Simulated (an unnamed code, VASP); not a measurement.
# SnO2 in two plane-wave programs, part 3 of 3

Aim: how closely do two programs agree when they are given the same cell, functional and k mesh? The cell is taken from a series of runs on this material, whose earlier steps may have relaxed, scaled, displaced or heated it; both programs get it as it stands.

VASP 6.6.1 and the unnamed code.

So far: Starting point; VASP: zone-centre phonons, PBE, pair 1; the unnamed code: zone-centre phonons, PBE, pair 1; Side by side; the unnamed code: zone-centre phonons, PBE, pair 2; VASP: zone-centre phonons, PBE, pair 2.

## 8. VASP: zone-centre phonons, PBE, pair 3

Level of this step: PBE; plane waves and PAW (Sn_d, O) (VASP).

Second derivatives magnify differences that forces hide, and they need a tight electronic threshold.

Input file INCAR:

```
SYSTEM = SnO2
PREC = Accurate
ENCUT = 600
EDIFF = 1E-08
NELM = 120
ISMEAR = 0
SIGMA = 0.01
LREAL = .FALSE.
ALGO = Normal
GGA = PE
NBANDS = 19
LORBIT = 11
LWAVE = .FALSE.
LCHARG = .FALSE.
ISIF = 2
IBRION = 8
LASPH = .TRUE.
GGA_COMPAT = .FALSE.
EFERMI = MIDGAP
NELMDL = -8
KPAR = 2
```

Input file POSCAR:

```
SnO2
1.0
    3.0393975008      0.0000000000      0.0000000000
   -1.5196987504      2.6859137224      0.0000000000
    0.0000000000      0.0000000000     28.7000000000
Sn O
1 2
Direct
    0.3344062037      0.6688124073      0.3484320557
    0.6661302315      0.3322604630      0.3914078371
    0.6661302315      0.3322604630      0.3054562742
```

Input file KPOINTS:

```
Automatic mesh
0
Gamma
12 12 1
0 0 0
```

Potentials, in the order of the species: Sn_d and O (PBE family, release 64).

Started as:

```sh
$ mpirun -np 2 vasp_std
```

Numbers of over 12 decimals in the logs are rounded to 6 here.

The program printed:

```text
[... set-up lines as in an earlier step ...]
 entering main loop
       N       E                     dE             d eps       ncg     rms          rms(c)
DAV:   1     0.248059812752E+03    0.24806E+03   -0.12550E+04  1850   0.126E+03
DAV:   2     0.161486204232E+02   -0.23191E+03   -0.22367E+03  2280   0.285E+02
DAV:   3    -0.185570317823E+02   -0.34706E+02   -0.34273E+02  1941   0.133E+02
DAV:   4    -0.196515392907E+02   -0.10945E+01   -0.10937E+01  2315   0.282E+01
[...]
DAV:  27    -0.167112183121E+02   -0.14326E-07    0.53310E-11  1619   0.687E-05    0.636E-06
DAV:  28    -0.167112183249E+02   -0.12734E-07    0.31093E-11  1519   0.564E-05    0.424E-06
DAV:  29    -0.167112183278E+02   -0.29600E-08    0.81416E-11  1587   0.353E-05
   1 F= -.16711218E+02 E0= -.16711218E+02  d E =0.000000E+00
 Linear response reoptimize wavefunctions to high precision
DAV:   1    -0.167112183306E+02   -0.27685E-08    0.86565E-11  1419   0.303E-05
DAV:   2    -0.167112183305E+02    0.85493E-10    0.92080E-11  1570   0.132E-05
 Linear response DOF=           6
 Linear response progress:
[...]
RMM: 112    -0.357154986166E+00    0.10689E-09   -0.16507E-06  2121   0.295E-04    0.285E-07
RMM: 113    -0.357154986197E+00   -0.31105E-10   -0.11393E-06  2114   0.295E-04    0.306E-07
RMM: 114    -0.357154986156E+00    0.40794E-10   -0.16569E-06  2102   0.295E-04    0.321E-07
 first order change of Fermi-energy  -0.34069E-01
 force on displaced ion       2 direction 2 :  -0.000  -2.759   0.235
 Linear response progress:
  Degree of freedom:   6/  6
       N       E                     dE             d eps       ncg     rms          rms(c)
RMM:   1    -0.412329909560E+00   -0.41233E+00    0.23435E-01  3292   0.417E+00
RMM:   2    -0.401128428350E+00    0.11201E-01   -0.13886E-02  2911   0.878E-01    0.208E-01
RMM:   3    -0.401520351185E+00   -0.39192E-03   -0.22951E-03  3026   0.329E-01    0.840E-02
RMM:   4    -0.401942279517E+00   -0.42193E-03   -0.24431E-04  3046   0.124E-01    0.631E-02
[...]
RMM:  23    -0.402259770404E+00    0.12383E-08   -0.23954E-07  2936   0.157E-04    0.226E-07
RMM:  24    -0.402259769618E+00    0.78614E-09   -0.42076E-07  2954   0.157E-04    0.222E-07
RMM:  25    -0.402259767542E+00    0.20767E-08   -0.29531E-07  2693   0.156E-04    0.250E-07
 first order change of Fermi-energy  -0.90281E+00
 force on displaced ion       2 direction 3 :   0.000   0.215 -17.824
 Linear response finished
```

OUTCAR, selected parts (step 8):

```text
  Total        1.8153516      0.6860598      0.1026820      0.0000000      0.0000000      0.0000000
  in kB       12.4139464      4.6914933      0.7021717      0.0000000      0.0000000      0.0000000
  external PRESSURE =       5.9358705 kB  Pullay stress =       0.0000000 kB

 POSITION                                       TOTAL-FORCE (eV/Angst)
 -----------------------------------------------------------------------------------
      0.00000      1.79637     10.00000         0.000000      0.006687      0.000000
      1.51970      0.89242     11.23340        -0.000000     -0.003344      0.074013
      1.51970      0.89242      8.76660        -0.000000     -0.003344     -0.074013
 -----------------------------------------------------------------------------------
    total drift:                                0.000004      0.000479     -0.000051

[... 1 part as in an earlier step ...]

[... 1 further part left out ...]
```

## 9. The unnamed code: zone-centre phonons, PBE, pair 3

The same cell, functional and mesh now go to the unnamed code, which takes its cutoff from its data sets.

The cell is taken from a series of runs on this material, whose earlier steps may have relaxed, scaled, displaced or heated it; both programs get it as it stands.

Input file input.yaml:

```yaml
crystal:
  lattice:
    - [3.0393975008, 0.0, 0.0]
    - [-1.5196987504, 2.6859137224, 0.0]
    - [0.0, 0.0, 28.7]
  atoms:
    - { symbol: Sn, position: [0.3344062037, 0.6688124073, 0.3484320557] }
    - { symbol: O, position: [0.6661302315, 0.332260463, 0.3914078372] }
    - { symbol: O, position: [0.6661302315, 0.332260463, 0.3054562743] }
  periodic: [true, true, false]
kpoints:
  mp_grid: { grid: [12, 12, 1] }
hamiltonian:
  xc: pbe
  pseudopotentials: { kind: paw, paw: { folder: soft_1 } }
scf:
  occupations: { method: fixed }
output:
  eigenvalues: true
phonons:
  method: dfpt
```

Started as:

```sh
$ dft run input.yaml --threads 4 --pin off --max-ram 16384MiB --backend cpu --events-out ev --progress --plain --runs-dir out
```

The program printed:

```text
[...]
Crystal: 3 atoms, lattice volume = 234.294 Å³
Basis set: ecut = 420 eV, 4539 PW (Γ), exchange–correlation on 48×48×384 points (8 copies of the dense FFT grid, shifted against one another)
Bands: 17, of which v1, the nominal top of the filled ones, is band 13 counted from 1 (12 counted from 0)
Symmetry: 4 space group operations
[...]
k-point 2: bands = [... 9 lower, -10.2403, -10.0907, -9.2795, -9.0830, -6.5479, -1.4495, -0.0949, 0.3646]
  k-point 42: bands = [... 9 lower, -11.7830, -11.5766, -10.0505, -8.5938, -4.3302, -3.1019, 1.0617, 1.6531]
[...]
ASR residual: 2.181e-4 → 0.000e0 eV/Å²; symmetrization residual: 1.436e-5 eV/Å²
[...]
ASR residual per site (eV/Å²): 2.18e-4 2.47e-5 2.55e-5
  Γ frequencies (cm⁻¹): 0.00 0.00 0.00 27.82 84.62 334.71 339.95 527.67 622.09
[...]
[key lines of the parts left out:]
SCF converged after 10 iterations
Free energy (F): -7157.136192 eV
Fermi energy:    -8.524439 eV
```

Elapsed: 48 s, on 4 threads of Arm Neoverse V1, shared host; peak memory 0.95 GiB.

## 10. Differences

The two programs side by side:

```csv
quantity,unnamed code,VASP,difference
optical mode 1 (cm⁻¹),27.8,54.5,-26.7
optical mode 2 (cm⁻¹),84.6,99.6,-15.02 %
optical mode 3 (cm⁻¹),334.7,339.4,-1.38 %
optical mode 4 (cm⁻¹),339.9,344.4,-1.30 %
optical mode 5 (cm⁻¹),527.7,526.4,+0.25 %
optical mode 6 (cm⁻¹),622.1,622.7,-0.09 %
```

Modes are paired by rising frequency, not by their patterns, so a pair may set unlike modes beside each other; they are those without the splitting of longitudinal modes. Where the cell holds vacuum, a pressure given here is an average over it and none of the material.

## 11. What came out

| Item | Value |
| --- | --- |
| r.m.s. difference of the optical zone-centre modes, each program's sorted by frequency (zone-centre phonons, PBE, pair 1) | 7.6 cm⁻¹ |
| difference in optical mode 1 (zone-centre phonons, PBE, pair 1) | -16.8 % |
| r.m.s. difference of the optical zone-centre modes, each program's sorted by frequency (zone-centre phonons, PBE, pair 2) | 8.9 cm⁻¹ |
| difference in optical mode 1 to 2 (zone-centre phonons, PBE, pair 2) | -18.7 % |
| r.m.s. difference of the optical zone-centre modes, each program's sorted by frequency (zone-centre phonons, PBE, pair 3) | 13 cm⁻¹ |
| difference in optical mode 2 (zone-centre phonons, PBE, pair 3) | -15.0 % |

What this shows: The r.m.s. difference of the optical zone-centre modes, each program's sorted by frequency is 7.6 cm⁻¹ (zone-centre phonons, PBE, pair 1). Among the rows given in per cent, the largest difference of the zone-centre phonons, PBE, pair 1 pair is in optical mode 1, -16.8 %. What causes the difference of the zone-centre phonons, PBE, pair 1 pair stays open here. Among the rows given in per cent, the largest difference of the zone-centre phonons, PBE, pair 2 pair is in optical mode 1 to 2, -18.7 %. What causes the difference of the zone-centre phonons, PBE, pair 2 pair stays open here. Among the rows given in per cent, the largest difference of the zone-centre phonons, PBE, pair 3 pair is in optical mode 2, -15.0 %. Such differences can come from data sets, numerical settings and the points named under the comparisons, not from the functional's error against experiment.

[Lines on the potential files, build, host, timing and source positions are cut from VASP's logs without a mark.]

[Logs are printed without paths, hosts, clocks, repeated set-up lines and the standing remarks that a program may print on its own settings, such as how far it seeks lower states.]

[Hosts, paths, dates, database ids (printed as entryN), source tags and the programs' standing remarks are cut or masked in the printed files.]

[VASP runs that did not converge can be left out without a line of their own.]
